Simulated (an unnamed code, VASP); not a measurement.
# TaSeS (1T-TaSSe monolayer): VASP beside the unnamed code

One calculation is typed for both programs; each brings its own data sets. How far apart do they land? The structure shown is the start of the unnamed-code relaxation below; VASP solves that cell, so the two are compared at the walk's first step.

Main program and level: unnamed code; plane waves, with VASP 6.6.1 beside it; PBE with D3(BJ).

### Step 1. The structure

The cell holds 3 atoms: 1 Se, 1 Ta and 1 S. Cell: a = 3.405 Å, b = 3.405 Å, c = 38.225 Å, α = 90.0°, β = 90.0°, γ = 120.0°. Vacuum lies along c.

### Step 2. The unnamed code: relaxation, PBE with D3(BJ)

The unnamed code runs on its default PAW (the set named soft_2) files.

The two programs are compared at the cell with which this relaxation starts, whose forces are those of its first step.

input.yaml

```yaml
crystal:
  lattice:
    - [3.405, 0.0, 0.0]
    - [-1.7025, 2.9488164999, 0.0]
    - [0.0, 0.0, 38.2245384125]
  atoms:
    - { symbol: Se, position: [0.6666666667, 0.3333333333, 0.4525888531] }
    - { symbol: Ta, position: [0.0, 0.0, 0.5028961436], spin: 1.0 }
    - { symbol: S, position: [0.3333333333, 0.6666666667, 0.5474111469] }
  periodic: [true, true, false]
magnetization:
  spin_polarized: true
kpoints:
  mp_grid: { grid: [12, 12, 1] }
hamiltonian:
  xc: pbe
  dispersion: d3bj
scf:
  occupations: { method: fermi_dirac, width: 0.05 }
  convergence: { dr2_threshold: 1.0e-09 }
relax:
  f_tol: 0.004
  max_steps: 90
  cell: {}
output:
  write_potential: true
  write_density: true
  volumetric_format: npy
```

Launch:

```bash
$ dft run input.yaml --threads 2 --pin off --max-ram 3072MiB --backend cpu --events-out ev --progress --plain --runs-dir out
```

Numbers of over 12 decimals in the logs are rounded to 6 here.

What it wrote:

```text
Warning: relax.cell: scf.convergence.dr2_threshold = 1e-9 eV is looser than the 1.6161350882e-10 eV advised for a relaxation that steers and ends on the stress (1e-10 eV for each atom of the cell: 3, times the square of relax.cell.stress_2d_tol = 0.05 N/m over 13.6 Å (the atoms' height at the walk's start and 5 Å past either face), 3.670e-2 GPa, over a crystal's default 0.05). What an SCF threshold leaves in a stress goes as its square root, and in the free energy as the threshold itself, and one threshold admits the most on a small cell: [figures from the program's tests cut] Set scf.convergence.dr2_threshold to 1.6161350882e-10 eV or tighter. [rest of the remark cut]
Engine: dft, x86_64-unknown-linux-gnu
Pseudopotentials: kind: paw
Pseudopotential: Se, paw, valence charge 16, recommended cutoff 420 eV (normal), Se.paw
Pseudopotential: Ta, paw, valence charge 13, recommended cutoff 420 eV (normal), Ta.paw
Pseudopotential: S, paw, valence charge 6, recommended cutoff 420 eV (normal), S.paw
Functional definition: PBE
  parameter kappa = 0.804
  parameter beta = 0.066725
  exchange = pbe_x(kappa = kappa, mu = beta*pi^2/3)
  correlation = pbe_c(beta = beta)
Crystal: 3 atoms, lattice volume = 383.802 Å³
Basis set: ecut = 420 eV, 7495 PW (Γ), exchange–correlation on 48×48×512 points (8 copies of the dense FFT grid, shifted against one another)
Bands: 22, of which v1, the nominal top of the filled ones, is band 18 counted from 1 (17 counted from 0)
Symmetry: 6 space group operations
Space group: P3m1 (ITA 156), of the structure as read, at distance tolerance 7.3e-5 Å
Magnetic group: BNS 156.49 (UNI 1279), of the structure as read, at distance tolerance 7.3e-5 Å
k-points: 19 of 144 (time reversal used)
Non-local potential: Se, projectors of the file, l = 0: 2, l = 1: 2, l = 2: 3, l = 3: 1
Non-local potential: Ta, projectors of the file, l = 0: 3, l = 1: 2, l = 2: 2, l = 3: 1
Non-local potential: S, projectors of the file, l = 0: 2, l = 1: 2, l = 2: 2
PAW form: soft (Blöchl's): semilocal exchange-correlation on the pseudo side does not see the compensation charge
PAW one-centre angular grid: Se, 590 points (default); XC on 64 Gauss nodes
PAW one-centre angular grid: Ta, 590 points (default); XC on 64 Gauss nodes
PAW one-centre angular grid: S, 110 points (default); XC on 64 Gauss nodes
Initial density: superposition of atomic densities (neutral atoms: chi_scale 0, normalization atom)
Starting moments: Σ|m| = 1 μB on 1 of 3 sites
Initial wavefunctions: pseudopotential atomic-orbital guess
Functional: x = pbe(κ = 0.804, μ = 0.219515), c = pbe(β = 0.066725)
SCF iter   1: F=—  HF=-16306.821968 eV  |F-HF|=—  |Δ(HF+E_count)|=         —  Δρ=1.02e-2 (↑1.02e-2 ↓7.66e-3)  dr2=1.85e0  dr2_m=3.87e-2  M=0.482 μB ∫|m|=0.640 μB  β_m=0.30  ethr=3.10e-3  ⟨swp⟩=14.8  Hψ=6375  notcnv=0
Mixer restart at iter 1: flushing history
preconditioner: auto → LDOS  [metal: Δε(μ)=0.061 eV  Ē_g=8.177 eV  σ=0.050 eV  W_gap=0.28  n_scr=22 (ndim 8)  ℏωp=7.8 eV  f_vac=0.797  D(μ)=1.52/eV (n_scr^D=10)]
spin=Collinear: LDOS preconditioning applied to the charge; magnetization (m = ρ↑ − ρ↓) channel mixes plain (no charge-response kernel on spin).
SCF iter   2: F=—  HF=-16306.519440 eV  |F-HF|=—  |Δ(HF+E_count)|=   3.03e-1  Δρ=7.04e-3 (↑7.04e-3 ↓5.14e-3)  dr2=7.92e-1  dr2_m=2.25e-2  M=0.438 μB ∫|m|=0.600 μB  β_m=0.55  ethr=3.10e-3  ⟨swp⟩=2.8  Hψ=1469  notcnv=0  defer=1
preconditioner: auto → Resta (q_TF=auto, 1.830 Å⁻¹)  ε∞=2.0  [insulator: Δε(μ)=0.113 eV  Ē_g=8.004 eV  σ=0.050 eV  W_gap=0.51  n_scr=22 (ndim 8)  ℏωp=7.8 eV  f_vac=0.799  D(μ)=1.44/eV (n_scr^D=10)  ε∞_Penn≈2.0  vacuum switching on, ρ_ref=4.6e-3 e/Å³]
spin=Collinear: Resta preconditioning applied to the charge; magnetization (m = ρ↑ − ρ↓) channel mixes plain (no charge-response kernel on spin).
SCF iter   3: F=—  HF=-16306.435715 eV  |F-HF|=—  |Δ(HF+E_count)|=   8.37e-2  Δρ=2.41e-3 (↑1.87e-3 ↓2.41e-3)  dr2=1.36e-1  dr2_m=3.20e-3  M=0.327 μB ∫|m|=0.457 μB  β_m=0.57  ethr=2.26e-3  ⟨swp⟩=4.1  Hψ=1860  notcnv=0  defer=1
SCF iter   4: F=—  HF=-16306.459732 eV  |F-HF|=—  |Δ(HF+E_count)|=         —  Δρ=2.09e-3 (↑2.06e-3 ↓2.09e-3)  dr2=2.05e-1  dr2_m=1.01e-2  M=0.192 μB ∫|m|=0.274 μB  β_m=0.57  ethr=3.88e-4  ⟨swp⟩=3.7  Hψ=1895  notcnv=0
[...]
the starting moments were not kept: the SCF closed with an absolute magnetisation of 5.1e-6 μB, where they sum to 1 μB in size (1 site). That is at most 0.1 of that sum. Measured as dr2_m measures the in/out step, that magnetisation stands 3.3e-12 eV from none, at or under the dr2_threshold of 1.0e-9 eV: it is no larger than a step whose dr2_m would equal this threshold.
SCF 5 converged in 4 iterations: F = -16307.024491 eV  dr2 = 1.12e-10
relax step   5: F+E_penalty+E_count = -16307.02449119 eV  Δ(F+E_penalty+E_count) = -7.177e-7 eV  max|allowed force component| = 5.183e-5 eV/Å  Δτ_max = 0.0002 Å  P = +0.000 N/m  Ω = 383.364 Å³  energy of the carried Pulay correction = +9.572e-6 eV  fix = [c, alpha, beta]  reactions: c +0.000 N/m  (4 SCF iters, accepted)
Initial wavefunctions: pseudopotential atomic-orbital guess (no wavefunctions were taken with the density)
iter 1 solved again at ethr=1.20e-7 eV; its pass at ethr=3.10e-3 eV (dr2=4.22e-5 eV) is discarded
SCF iter   1: F=—  HF=-16307.024473 eV  |F-HF|=—  |Δ(HF+E_count)|=         —  Δρ=3.69e-7 (↑3.64e-7 ↓3.69e-7)  dr2=1.50e-9  dr2_m=6.23e-12  M=-0.000 μB ∫|m|=0.000 μB  β_m=0.65  ethr=1.20e-7  ⟨swp⟩=6.5  Hψ=10322  notcnv=0
eigensolver tolerance schedule: the retry pair's looser diagonalisation over-reported the residual by 28032.31 of it (diagonalisation noise at an unbounded share of the residual, at the tolerance the schedule requests for it); recorded, not acted on — ethr = c·dr2/N_el stays at c = 1.0e-1
spin=Collinear: LDOS preconditioning applied to the charge; magnetization (m = ρ↑ − ρ↓) channel mixes plain (no charge-response kernel on spin).
SCF iter   2: F=—  HF=-16307.024477 eV  |F-HF|=—  |Δ(HF+E_count)|=   4.38e-6  Δρ=2.36e-7 (↑2.32e-7 ↓2.36e-7)  dr2=1.22e-9  dr2_m=1.84e-12  M=-0.000 μB ∫|m|=0.000 μB  β_m=0.30  ethr=4.30e-12  ⟨swp⟩=6.4  Hψ=3416  notcnv=0
SCF iter   3: F=—  HF=-16307.024477 eV  |F-HF|=—  |Δ(HF+E_count)|=  2.55e-10  Δρ=2.04e-7 (↑2.00e-7 ↓2.04e-7)  dr2=3.28e-10  dr2_m=2.06e-12  M=-0.000 μB ∫|m|=0.000 μB  β_m=0.65  ethr=3.48e-12  ⟨swp⟩=3.1  Hψ=1630  notcnv=0
SCF iter   4: F=-16307.024477 eV  HF=-16307.024477 eV  |F-HF|=7.79e-10  |Δ(HF+E_count)|=  2.18e-10  Δρ=9.03e-8 (↑9.03e-8 ↓8.99e-8)  dr2=1.98e-10  dr2_m=3.67e-13  M=-0.000 μB ∫|m|=0.000 μB  ethr=1.00e-12  ⟨swp⟩=12.7  Hψ=7053  notcnv=0
the starting moments were not kept: the SCF closed with an absolute magnetisation of 2.1e-6 μB, where they sum to 1 μB in size (1 site). That is at most 0.1 of that sum. Measured as dr2_m measures the in/out step, that magnetisation stands 5.5e-13 eV from none, at or under the dr2_threshold of 1.0e-9 eV: it is no larger than a step whose dr2_m would equal this threshold.
SCF 6 converged in 4 iterations: F = -16307.024477 eV  dr2 = 1.98e-10
relax step   6: F+E_penalty+E_count = -16307.02447697 eV  Δ(F+E_penalty+E_count) = +1.423e-5 eV  max|allowed force component| = 5.062e-5 eV/Å  Δτ_max = 0.0000 Å  P = +0.003 N/m  Ω = 383.364 Å³  fix = [c, alpha, beta]  reactions: c +0.000 N/m  stress off target by 2.66e-3 N/m on what of the cell is left free  SCF on the basis re-selected at this cell (its energy is not comparable with the rows above)  (4 SCF iters)
basis re-selected at this cell: Δ(F+E_penalty+E_count) = +1.423e-5 eV, ΔP = +0.002 N/m vs the last step (what re-selecting the basis moved, of the pressure what is left beyond the Pulay correction that the steps carried, after the strain that the cell walked since its last selection, with what the two solves' SCF thresholds leave and, on support functions, any second-order correction that the steps lacked; it is no m [...]
WARN: The output density's exchange-correlation potential varies sharply where the density is thin. Do not read a vacuum level from v_tot or v_xc, or from such a field of the output density. On a cell that repeats whose density bears no net charge and no dipole along the vacuum's axis use v_es (v_loc + v_h of the components); under efield.dipole_correction with no amplitude use v_es + v_field, which holds any externa [...]
SCF converged after 4 iterations
Magnetization: -0.0000 μB (17.5000 up, 17.5000 down)
Absolute magnetization: 0.0000 μB (∫|ρ↑−ρ↓|, with the PAW one-centre terms)
Spin contamination: 0.0000 ħ² per cell (⟨S²⟩ above its minimum at these occupations)
Per-site moments (μB) at R_I (Å): [(1.133282575333661e-7, 1.072098), (-9.289603627393315e-7, 1.018930), (8.455200545703316e-8, 1.018930)]
Free energy (F): -16307.024477 eV
Harris-Foulkes:  -16307.024477 eV  (|F-HF|=7.79e-10)
Internal energy: -16307.010704 eV  (E = F + TS)
E sigma→0 (E₀):  -16307.017590 eV
Entropy (-TS):   -0.013773 eV (-4.591 meV/atom)
Fermi energy:    -4.786804 eV
--- Per-component energies (eV) ---
  E_band       = -1095.500179
  E_kinetic    = 591.621342
  E_local      = -92333.097997  (includes V_loc(G=0)·N_el)
  E_nonlocal   = -553.180350
  E_hartree    = 45744.104650
  E_xc         = -420.257001
  E_vxc        = -390.253493  (∫ρ·V_xc dr)
  E_paw        = -10908.043808  (= ΣΔE_a)
  E_vpaw       = 101.199522  (= ΣTr[D̂ρ^β])
  E_aug_tail   = -0.000432  (compensation charges beyond the density's cutoff)
  E_ewald      = 41572.739335
  E_disp       = -0.896442  (pairwise vdW)
  E_smearing   = -0.013773  (= −TS)
  E_closure    = 0.000000  (closes the sum)
  Σ components = -16307.024477   (vs F -16307.024477, Δ=0.00e0)
--- Forces (eV/Å), atoms counted from 1 ---
  atom   1  Se     0.00000000    -0.00000000     0.00004587
  atom   2  Ta     0.00000000     0.00000000    -0.00004974
  atom   3  S     -0.00000000     0.00000000     0.00000653
  max |Σ_I F_I| component: 2.66e-6 eV/Å
--- 2D stress c σ (N/m, compression-positive) ---
        0.002662      -0.000000       0.000000
       -0.000000       0.002662      -0.000000
        0.000000      -0.000000       0.000000
  P = ½ c Tr σ = 0.0027 N/m
--- Band table (eV; the first three rows and the last of 38) ---
  k-point 0 ↑: bands = [... 14 lower, -7.4790, -5.0796, -5.0796, -4.6380, -4.6380, -4.5441, -0.8780, -0.8151]
  k-point 1 ↑: bands = [... 14 lower, -7.1868, -6.0148, -5.5801, -4.6618, -4.1241, -4.0913, -1.2427, -0.8573]
  k-point 2 ↑: bands = [... 14 lower, -7.4417, -6.8393, -6.1145, -4.9157, -3.6840, -3.5546, -1.6470, -0.8804]
  k-point 18 ↓: bands = [... 14 lower, -8.3602, -8.2834, -8.2690, -3.3739, -3.3116, -3.3088, -0.6246, -0.5147]
  the weakly bound empty levels are not read free of the cell's end (no_gap_told)
--- Relaxed structure (5 steps of the walk, 5 accepted, 1 SCFs on fresh bases) ---
  F+E_penalty+E_count = -16307.02447697 eV   max|allowed force component| = 5.062e-5 eV/Å   (the final SCF, on the basis selected at the relaxed cell)
  cell:  # Å, volume = 383.3640 Å³
    - [3.403057, 0, 0]
    - [-1.701529, 2.947134, 0]
    - [0, 0, 38.2245384125]
  atoms:
    - { symbol: Se, position: [0.666667, 0.333333, 0.458237] }
    - { symbol: Ta, position: [-2.1495346285516322e-19, 0, 0.502747] }
    - { symbol: S, position: [0.333333, 0.666667, 0.541913] }
```

The job ended after 63 s (2 threads of Intel Xeon Platinum 8559C (Emerald Rapids), shared host; peak memory 0.8 GiB).

(Part 1 of 2 ends here.)

[Lines on the potential files, build, host, timing and source positions are cut from VASP's logs without a mark.]

[Logs are printed without paths, hosts, clocks, repeated set-up lines and the standing remarks that a program may print on its own settings, such as how far it seeks lower states.]

[Hosts, paths, dates, database ids (printed as entryN), source tags and the programs' standing remarks are cut or masked in the printed files.]

[VASP runs that did not converge can be left out without a line of their own.]
